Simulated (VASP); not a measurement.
# SiO2 (Quartz): structure and properties in VASP, part 2 of 6

What structure does SiO2 (Quartz) take at this level, and what are its properties? The start is a cell from a database of measured crystal structures.

VASP 6.6.1; r2SCAN; plane waves and PAW (Si, O).

So far, gap on the k-mesh (eV): step 2 (full relaxation (r2SCAN)) 6.59.

## Step 3: Single point with fields (r2SCAN)

The relaxed cell gets a fresh self-consistent run, on a basis set for its own volume, to fix the density and to check the remaining stress.

Contents of INCAR:

```
SYSTEM = SiO2
PREC = Accurate
ENCUT = 520
EDIFF = 1E-06
NELM = 100
ISMEAR = 0
SIGMA = 0.05
LREAL = .FALSE.
ALGO = Normal
METAGGA = R2SCAN
LASPH = .TRUE.
NBANDS = 33
LORBIT = 11
LWAVE = .FALSE.
LCHARG = .TRUE.
ISIF = 2
LELF = .TRUE.
LVHAR = .TRUE.
```

Contents of POSCAR:

```
SiO2
1.0
    4.9291145644      0.0000000000      0.0000000000
   -2.4645572822      4.2687384309      0.0000000000
    0.0000000000      0.0000000000      5.4240982822
Si O
3 6
Direct
    0.5303583694      0.0000000000      0.3333333333
    0.0000000000      0.5303583694      0.6666666667
    0.4696416306      0.4696416306      0.0000000000
    0.1457837875      0.4137831666      0.8811788156
    0.5862168334      0.7320006209      0.2145121489
    0.2679993791      0.8542162125      0.5478454823
    0.4137831666      0.1457837875      0.1188211844
    0.7320006209      0.5862168334      0.7854878511
    0.8542162125      0.2679993791      0.4521545177
```

Contents of KPOINTS:

```
Automatic mesh
0
Gamma
5 5 4
0 0 0
```

Potentials, in the order of the species: Si and O (PBE family, release 64).

Command:

```
mpirun -np 8 vasp_std
```

Output:

```text
[banner, memory and clock lines left out]
running    8 mpi-ranks, on    1 nodes
 distrk:  each k-point on    8 cores,    1 groups
 distr:  one band on    1 cores,    8 groups

 POSCAR found type information on POSCAR SiO
 POSCAR found :  2 types and       9 ions
 [... a notice as in an earlier step ...]

 [... a notice as in an earlier step ...]

 LDA part: xc-table for (None), standard interpolation
|                                                                             |
|           W    W    AA    RRRRR   N    N  II  N    N   GGGG   !!!           |
|           W    W   A  A   R    R  NN   N  II  NN   N  G    G  !!!           |
|           W    W  A    A  R    R  N N  N  II  N N  N  G       !!!           |
|           W WW W  AAAAAA  RRRRR   N  N N  II  N  N N  G  GGG   !            |
|           WW  WW  A    A  R   R   N   NN  II  N   NN  G    G                |
|           W    W  A    A  R    R  N    N  II  N    N   GGGG   !!!           |
|                                                                             |
|     The number of bands has been changed from the values supplied in        |
|     The orbitals not found in the WAVECAR file will be initialized with     |
|     random numbers, which is usually adequate. For correlated               |
|     calculations, however, you should redo the groundstate calculation.     |
|     I found NBANDS = 33. Now, NBANDS = 40.                                  |
|                                                                             |

 POSCAR, INCAR and KPOINTS ok, starting setup
 FFT: planning ... GRIDC
 FFT: planning ... GRID_SOFT
 FFT: planning ... GRID
 WAVECAR not read
 entering main loop
       N       E                     dE             d eps       ncg     rms          rms(c)
DAV:   1     0.215302148426E+03    0.21530E+03   -0.25031E+04  1360   0.113E+03
DAV:   2    -0.968789079253E+02   -0.31218E+03   -0.30165E+03  1704   0.272E+02
DAV:   3    -0.113002534487E+03   -0.16124E+02   -0.16045E+02  1744   0.615E+01
DAV:   4    -0.113139052277E+03   -0.13652E+00   -0.13646E+00  1632   0.641E+00
DAV:   5    -0.113140364023E+03   -0.13117E-02   -0.13117E-02  1768   0.612E-01    0.259E+01
DAV:   6    -0.889288863405E+02    0.24211E+02   -0.15680E+01  1592   0.196E+01    0.151E+01
DAV:   7    -0.893053886458E+02   -0.37650E+00   -0.26473E+00  1696   0.778E+00    0.524E+00
DAV:   8    -0.894038859939E+02   -0.98497E-01   -0.12693E-01  1672   0.242E+00    0.179E+00
DAV:   9    -0.894291598518E+02   -0.25274E-01   -0.63904E-02  1640   0.128E+00    0.467E-01
DAV:  10    -0.894301939772E+02   -0.10341E-02   -0.10823E-03  1656   0.199E-01    0.202E-01
DAV:  11    -0.894307371205E+02   -0.54314E-03   -0.50697E-04  1632   0.154E-01    0.385E-02
DAV:  12    -0.894307322033E+02    0.49172E-05   -0.15650E-05  1744   0.240E-02    0.235E-02
DAV:  13    -0.894307307149E+02    0.14884E-05   -0.32196E-06  1608   0.978E-03    0.403E-03
DAV:  14    -0.894307309870E+02   -0.27216E-06   -0.22381E-07  1184   0.269E-03
   1 F= -.89430731E+02 E0= -.89430731E+02  d E =-.230014E-18
```

Elapsed: 28 s, on 8 MPI ranks of Intel Xeon 6975P-C (Granite Rapids), shared host; peak memory 1.1 GiB; 2.9 min of CPU time.

From OUTCAR (step 3):

```text
  LATTYP: Found a hexagonal cell.
 ALAT       =     4.9291145644
 C/A-ratio  =     1.1004204125

 Found     17 irreducible k-points:

   k-points           NKPTS =     17   k-points in BZ     NKDIM =     17   number of bands    NBANDS=     40

   ENCUT  =  520.0 eV  38.22 Ry    6.18 a.u.   9.16  9.16 10.09*2*pi/ulx,y,z

   NELECT =      48.0000    total number of electrons

 E-fermi :   0.8603

 k-point     1 :       0.0000    0.0000    0.0000
  band No.  band energies     occupation
    ...
     20      -0.4408      2.00000
     21      -0.4408      2.00000
     22      -0.1246      2.00000
     23       0.2587      2.00000
     24       0.2587      2.00000
     25       7.1514      0.00000
     26      10.6208      0.00000
     27      10.6208      0.00000
     28      11.1351      0.00000
     29      11.1351      0.00000
    ...

 k-point     2 :       0.2000    0.0000    0.0000
  band No.  band energies     occupation
    ...
     20      -0.5134      2.00000
     21      -0.4373      2.00000
     22      -0.2494      2.00000
     23       0.3179      2.00000
     24       0.3748      2.00000
     25       7.7556      0.00000
     26      10.6262      0.00000
     27      10.7137      0.00000
     28      11.1914      0.00000
     29      11.3250      0.00000
    ...

  Total       -0.0082363     -0.0082363     -0.0073670      0.0000000      0.0000000      0.0000000
  in kB       -0.1156235     -0.1156235     -0.1034202      0.0000000      0.0000000      0.0000000
  external PRESSURE =      -0.1115557 kB  Pullay stress =       0.0000000 kB

  energy-cutoff  :      520.00
  volume of cell :      114.13
      direct lattice vectors                 reciprocal lattice vectors
     4.929114564  0.000000000  0.000000000     0.202876193  0.117130625  0.000000000
    -2.464557282  4.268738431  0.000000000     0.000000000  0.234261250  0.000000000
     0.000000000  0.000000000  5.424098282     0.000000000  0.000000000  0.184362441

 POSITION                                       TOTAL-FORCE (eV/Angst)
 -----------------------------------------------------------------------------------
      2.61420      0.00000      1.80803         0.009907     -0.000000      0.000000
     -1.30710      2.26396      3.61607        -0.004954      0.008580      0.000000
      1.15746      2.00478      0.00000        -0.004954     -0.008580      0.000000
     -0.30121      1.76633      4.77960        -0.005036     -0.002733     -0.006084
      1.08547      3.12472      1.16353         0.004885     -0.002995     -0.006084
     -0.78427      3.64643      2.97157         0.000151      0.005728     -0.006084
      1.68029      0.62231      0.64450         0.000151     -0.005728      0.006084
      2.16335      2.50241      4.26056        -0.005036      0.002733      0.006084
      3.55003      1.14402      2.45253         0.004885      0.002995      0.006084
 -----------------------------------------------------------------------------------
    total drift:                                0.000031      0.000053     -0.000000

  FREE ENERGIE OF THE ION-ELECTRON SYSTEM (eV)
  ---------------------------------------------------
  free  energy   TOTEN  =       -89.4307309870 eV

  energy  without entropy=      -89.4307309870  energy(sigma->0) =      -89.43073099

 total charge
# of ion       s       p       d       tot
------------------------------------------
    1        0.634   1.000   0.000   1.634
    2        0.634   1.000   0.000   1.634
    3        0.634   1.000   0.000   1.634
    4        1.556   3.727   0.000   5.283
    5        1.556   3.727   0.000   5.283
    6        1.556   3.727   0.000   5.283
    7        1.556   3.727   0.000   5.283
    8        1.556   3.727   0.000   5.283
    9        1.556   3.727   0.000   5.283
--------------------------------------------------
tot         11.235  25.364   0.000  36.599

[... 3 parts as in an earlier step ...]

[... 7 further parts left out ...]
```

Numbers from this step:

```yaml
electronic_steps: 14
bands: 40
free_energy_toten: -89.4307 eV
fermi_energy: 0.8603 eV
pressure: -0.01116 GPa
```

Valence electrons inside each PAW sphere by angular momentum. Sphere charges, by row:

```
atom  s (e)  p (e)  d (e)  tot (e)
 Si1  0.634      1      0    1.634
 Si2  0.634      1      0    1.634
 Si3  0.634      1      0    1.634
  O4  1.556  3.727      0    5.283
  O5  1.556  3.727      0    5.283
  O6  1.556  3.727      0    5.283
  O7  1.556  3.727      0    5.283
  O8  1.556  3.727      0    5.283
  O9  1.556  3.727      0    5.283
```

Electrostatic potential energy in the ac plane at fractional y = 0.000, with atoms of Si within 0.2 Å of it. With pseudopotentials it is smooth inside the atoms' cores, unlike the true potential.

Values in eV, 15 rows by 14 columns, each cell a mean:
```
  8   8   8   8   8   8   8   8   7   7   8   8   8   8
  8   8   8   8   8   8   8   8   7   7   8   8   8   8
  8   8   8   8   8   8   8   8   7   7   8   8   8   8
  8   8   8   8   8   8   8   8   7   7   7   8   8   8
  8   8   8   8   7   7   7   7   7   7   7   8   8   8
  8   8   8   6   3   2   4   5   5   6   7   8   8   8
  8   8   8   5  -4  -6  -1   0   1   3   5   7   8   8
  8   8   8   5   0  -5 -10 -17 -14  -4   2   6   7   8
  8   8   8   6   1 -12 -43 -59 -54 -22  -2   4   7   8
  8   8   7   5   0 -22 -58 -62 -62 -40  -5   3   7   8
  8   8   7   6   0 -17 -54 -62 -60 -32  -4   4   7   8
  8   8   8   5   1  -7 -24 -38 -33 -10   0   5   7   8
  8   8   8   5  -3  -7  -4  -5  -4   0   4   6   8   8
  8   8   8   5  -1  -3   2   3   4   5   6   7   8   8
  8   8   8   7   5   5   6   7   7   7   7   8   8   8
```
Columns run along a (4.9 Å; values clipped at the 3rd and 97th percentile), rows up along c (5.4 Å). Atoms in or near the plane, at fractional coordinates: Si at (0.53, 0.33).

ELF in the ac plane at fractional y = 0.000, with atoms of Si within 0.2 Å of it. It is the smooth field of the valence electrons, not physical close to the nuclei.

Ten even steps from '_' (0.00) to '@' (0.85), each cell a mean:
```
____..==****==..____________
________....________________
____________________________
______::----::______________
____--**%%%%**::____________
__..**%%@@@@%%==____..______
__::##@@@@@@%%==..::--::..__
__..++%%@@@@%%==::====--..__
____::==**##++::..----::____
______..::::..____....______
____..::==++--..__::::..____
__..==##%%@@##--..====--..__
__::**@@@@@@%%==..--==--..__
__::**@@@@@@%%==....::..____
____==%%@@@@##--____________
```
Columns run along a (4.9 Å), rows up along c (5.4 Å). Atoms in or near the plane, at fractional coordinates: Si at (0.53, 0.33).

Valence density in the ac plane at fractional y = 0.000, with atoms of Si within 0.2 Å of it. It is the smooth field of the valence electrons, not physical close to the nuclei.

Ten even steps from '0' (-0.1 e/Å³) to '9' (1.5 e/Å³), each cell a mean:
```
00011110000000
00000000000000
00000000000000
00000000000000
00012210000000
00136631000000
00149952111000
00136853221100
00013431122100
00011210022100
00012320122100
00125642221100
00148963111100
00138842110000
00123321000000
```
Columns run along a (4.9 Å), rows up along c (5.4 Å). Atoms in or near the plane, at fractional coordinates: Si at (0.53, 0.33).

In this run the pressure is -0.01 GPa, small enough to go on.

## Step 4: Bands along the symmetry lines (r2SCAN)

Levels along the symmetry lines show where the bands peak and cross; KPOINTS_OPT computes them in the converged potential.

Contents of INCAR:

```
SYSTEM = SiO2
PREC = Accurate
ENCUT = 520
EDIFF = 1E-06
NELM = 100
ISMEAR = 0
SIGMA = 0.05
LREAL = .FALSE.
ALGO = Normal
METAGGA = R2SCAN
LASPH = .TRUE.
NBANDS = 46
LORBIT = 11
LWAVE = .FALSE.
LCHARG = .FALSE.
KPAR = 8
```

POSCAR is that of step 3.

KPOINTS is that of step 3.

Contents of KPOINTS_OPT:

```
Line mode
12
Line-mode
Reciprocal
  0.00000000   0.00000000   0.00000000 GAMMA
  0.50000000   0.00000000   0.00000000 M

  0.50000000   0.00000000   0.00000000 M
  0.33333333   0.33333333   0.00000000 K

  0.33333333   0.33333333   0.00000000 K
  0.00000000   0.00000000   0.00000000 GAMMA

  0.00000000   0.00000000   0.00000000 GAMMA
  0.00000000   0.00000000   0.50000000 A

  0.00000000   0.00000000   0.50000000 A
  0.50000000   0.00000000   0.50000000 L

  0.50000000   0.00000000   0.50000000 L
  0.33333333   0.33333333   0.50000000 H

  0.33333333   0.33333333   0.50000000 H
  0.00000000   0.00000000   0.50000000 A

  0.50000000   0.00000000   0.50000000 L
  0.50000000   0.00000000   0.00000000 M

  0.33333333   0.33333333   0.00000000 K
  0.33333333   0.33333333   0.50000000 H
```

Command:

```
mpirun -np 8 vasp_std
```

Output:

```text
[banner, memory and clock lines left out]
running    8 mpi-ranks, on    1 nodes
 distrk:  each k-point on    1 cores,    8 groups
 distr:  one band on    1 cores,    1 groups

 POSCAR found type information on POSCAR SiO
 POSCAR found :  2 types and       9 ions
 [... a notice as in an earlier step ...]

 [... a notice as in an earlier step ...]

 LDA part: xc-table for (None), standard interpolation
 POSCAR, INCAR and KPOINTS ok, starting setup
 FFT: planning ... GRIDC
 FFT: planning ... GRID_SOFT
 FFT: planning ... GRID
 WAVECAR not read
 entering main loop
       N       E                     dE             d eps       ncg     rms          rms(c)
DAV:   2    -0.982190572826E+02   -0.29822E+03   -0.28718E+03  1874   0.249E+02
DAV:   3    -0.113025786567E+03   -0.14807E+02   -0.14707E+02  1914   0.531E+01
DAV:   4    -0.113139405366E+03   -0.11362E+00   -0.11358E+00  1794   0.520E+00
DAV:   5    -0.113140370138E+03   -0.96477E-03   -0.96475E-03  1898   0.461E-01    0.259E+01
DAV:   6    -0.889280764724E+02    0.24212E+02   -0.13170E+01  1666   0.171E+01    0.151E+01
DAV:   7    -0.893074008142E+02   -0.37932E+00   -0.24724E+00  1892   0.699E+00    0.524E+00
DAV:   8    -0.894042877319E+02   -0.96887E-01   -0.10159E-01  1718   0.209E+00    0.178E+00
DAV:   9    -0.894291984323E+02   -0.24911E-01   -0.58275E-02  1660   0.112E+00    0.495E-01
DAV:  10    -0.894301218071E+02   -0.92337E-03   -0.81720E-04  1854   0.153E-01    0.247E-01
DAV:  11    -0.894307354123E+02   -0.61361E-03   -0.60192E-04  1666   0.154E-01    0.385E-02
DAV:  12    -0.894307335087E+02    0.19037E-05   -0.16659E-05  1944   0.217E-02    0.289E-02
DAV:  13    -0.894307306575E+02    0.28512E-05   -0.38929E-06  1760   0.101E-02    0.479E-03
DAV:  14    -0.894307310178E+02   -0.36030E-06   -0.23760E-07  1344   0.245E-03
   1 F= -.89430731E+02 E0= -.89430731E+02  d E =-.517083E-12
 Start KPOINTS_OPT (optional k-point list driver)
k-point batch [1-17\108]
       N       E                     dE             ncg
DAV:   1    -0.393506024731E+03   -0.13532E+05     1564
DAV:   2    -0.509079152852E+04   -0.46973E+04     1878
DAV:   3    -0.532484285483E+04   -0.23405E+03     1928
DAV:   4    -0.532663926694E+04   -0.17964E+01     1796
DAV:   5    -0.532665584116E+04   -0.16574E-01     1962
DAV:   6    -0.532665608858E+04   -0.24742E-03     1828
DAV:   7    -0.532665609346E+04   -0.48853E-05     1730
DAV:   8    -0.532665609365E+04   -0.18391E-06     1324
[...]
k-point batch [103-108\108]
       N       E                     dE             ncg
DAV:   1     0.140825962293E+05   -0.86800E+04      552
DAV:   2     0.123487965438E+05   -0.17338E+04      654
DAV:   3     0.122643726376E+05   -0.84424E+02      688
DAV:   4     0.122637231509E+05   -0.64949E+00      664
DAV:   5     0.122637171034E+05   -0.60475E-02      670
DAV:   6     0.122637170138E+05   -0.89656E-04      704
DAV:   7     0.122637170120E+05   -0.17345E-05      588
DAV:   8     0.122637170120E+05   -0.60661E-07      520
```

Elapsed: 1.9 min, on 8 MPI ranks; peak memory 2.8 GiB; 13 min of CPU time.

Parts of OUTCAR (step 4):

```text
 Found     17 irreducible k-points:

   k-points           NKPTS =     17   k-points in BZ     NKDIM =     17   number of bands    NBANDS=     46

   NELECT =      48.0000    total number of electrons

 E-fermi :   0.7922

 k-point     2 :       0.2000    0.0000    0.0000
  band No.  band energies     occupation
    ...
     20      -0.5135      2.00000
     21      -0.4374      2.00000
     22      -0.2494      2.00000
     23       0.3179      2.00000
     24       0.3748      2.00000
     25       7.7556      0.00000
     26      10.6262      0.00000
     27      10.7137      0.00000
     28      11.1914      0.00000
     29      11.3250      0.00000
    ...

 k-point     3 :       0.4000    0.0000    0.0000
  band No.  band energies     occupation
    ...
     20      -0.5477      2.00000
     21      -0.4712      2.00000
     22      -0.2399      2.00000
     23       0.3091      2.00000
     24       0.5129      2.00000
     25       9.0698      0.00000
     26      10.5184      0.00000
     27      10.8956      0.00000
     28      11.2192      0.00000
     29      11.7647      0.00000
    ...

  Total       -0.0062891     -0.0062891     -0.0054527      0.0000000      0.0000000      0.0000000
  in kB       -0.0882884     -0.0882884     -0.0765461      0.0000000      0.0000000      0.0000000
  external PRESSURE =      -0.0843743 kB  Pullay stress =       0.0000000 kB

 POSITION                                       TOTAL-FORCE (eV/Angst)
 -----------------------------------------------------------------------------------
      2.61420      0.00000      1.80803         0.009906     -0.000000     -0.000000
     -1.30710      2.26396      3.61607        -0.004953      0.008579     -0.000000
      1.15746      2.00478      0.00000        -0.004953     -0.008579     -0.000000
     -0.30121      1.76633      4.77960        -0.005039     -0.002736     -0.006073
      1.08547      3.12472      1.16353         0.004889     -0.002995     -0.006073
     -0.78427      3.64643      2.97157         0.000150      0.005732     -0.006073
      1.68029      0.62231      0.64450         0.000150     -0.005732      0.006073
      2.16335      2.50241      4.26056        -0.005039      0.002736      0.006073
      3.55003      1.14402      2.45253         0.004889      0.002995      0.006073
 -----------------------------------------------------------------------------------
    total drift:                                0.000031      0.000053     -0.000000

  FREE ENERGIE OF THE ION-ELECTRON SYSTEM (eV)
  ---------------------------------------------------
  free  energy   TOTEN  =       -89.4307310178 eV

  energy  without entropy=      -89.4307310178  energy(sigma->0) =      -89.43073102

[... 11 parts as in an earlier step ...]

[... 3 further parts left out ...]
```

This step gave:

```yaml
bands: 46
fermi_energy: 0.7922 eV
pressure: -0.008437 GPa
least_gap_on_mesh_and_path: 6.582 eV
least_direct_gap_on_mesh_and_path: 6.872 eV
valence_top_at_k: 0.3333, 0.3333, 0
least_direct_gap_at_k: 0, 0, 0.04545
```

The electronic bands at the labelled points (eV, zero at the valence-band top; v1 is the highest filled band, c1 the lowest empty one):

```
          point     v4     v3     v2     v1    c1     c2     c3     c4
              Γ  -1.01  -0.69  -0.31  -0.31  6.58  10.05  10.05  10.57
0.45 of the way  -1.01  -0.84  -0.25  -0.17  7.34  10.07  10.16  10.64
              M  -1.04  -0.79  -0.27  -0.04  8.94   9.68  10.48  10.52
0.55 of the way  -1.11  -0.62  -0.33  -0.01  9.16   9.75  10.35  10.75
              K  -1.24  -0.44  -0.44   0.00  9.61   9.61  10.14  11.24
0.55 of the way  -0.91  -0.90  -0.25  -0.13  7.56  10.08  10.24  10.68
              Γ  -1.01  -0.69  -0.31  -0.31  6.58  10.05  10.05  10.57
0.45 of the way  -1.05  -0.57  -0.25  -0.11  7.09   9.97   9.98  10.00
              A  -1.21  -0.22  -0.22  -0.09  8.58   8.58   9.72  10.60
0.55 of the way  -1.07  -0.49  -0.45  -0.16  9.10   9.23  10.13  10.53
              L  -0.89  -0.84  -0.61  -0.19  9.76  10.18  10.31  10.51
0.55 of the way  -0.87  -0.83  -0.63  -0.36  9.81  10.38  10.42  10.57
              H  -0.94  -0.77  -0.59  -0.59  9.90  10.49  10.49  10.88
0.55 of the way  -1.09  -0.50  -0.36  -0.20  9.08   9.17  10.10  10.70
              A  -1.21  -0.22  -0.22  -0.09  8.58   8.58   9.72  10.60
      jump to L  -0.89  -0.84  -0.61  -0.19  9.76  10.18  10.31  10.51
0.55 of the way  -0.97  -0.74  -0.42  -0.11  9.21   9.79  10.31  10.80
              M  -1.04  -0.79  -0.27  -0.04  8.94   9.68  10.48  10.52
      jump to K  -1.24  -0.44  -0.44   0.00  9.61   9.61  10.14  11.24
0.45 of the way  -1.04  -0.54  -0.50  -0.17  9.70   9.84  10.31  11.07
              H  -0.94  -0.77  -0.59  -0.59  9.90  10.49  10.49  10.88
```

Of the projections kept (Si, O), the largest for each band there; the rest of the weight can lie on other orbitals:

```
point      v4      v3      v2      v1       c1       c2       c3       c4
    Γ  O 0.97  O 0.96  O 0.99  O 0.99   O 0.71  Si 0.63  Si 0.63  Si 0.50
    M  O 0.99  O 0.99  O 0.99  O 0.99   O 0.70   O 0.76  Si 0.62  Si 0.54
    K  O 0.99  O 0.99  O 0.99  O 1.00   O 0.72   O 0.72   O 0.68  Si 0.60
    Γ  O 0.97  O 0.96  O 0.99  O 0.99   O 0.71  Si 0.63  Si 0.63  Si 0.50
    A  O 0.98  O 0.98  O 0.98  O 0.99   O 0.78   O 0.78  Si 0.95  Si 0.73
    L  O 0.99  O 0.96  O 0.99  O 1.00  Si 0.53   O 0.60   O 0.81  Si 0.58
```

The path finds the gap of the mesh within 0.02 eV, so the mesh comes close to both band edges.

(Part 2 of 6 ends here.)

[Lines on the potential files, build, host, timing and source positions are cut from VASP's logs without a mark.]

[Logs are printed without paths, hosts, clocks, repeated set-up lines and the standing remarks that a program may print on its own settings, such as how far it seeks lower states.]

[Hosts, paths, dates, database ids (printed as entryN), source tags and the programs' standing remarks are cut or masked in the printed files.]

[A measured line is paired with the nearest computed mode of its activity, which favours agreement.]

[In band tables of VASP the shares of atoms and orbitals are scaled to a sum of 1 inside the atoms' spheres.]
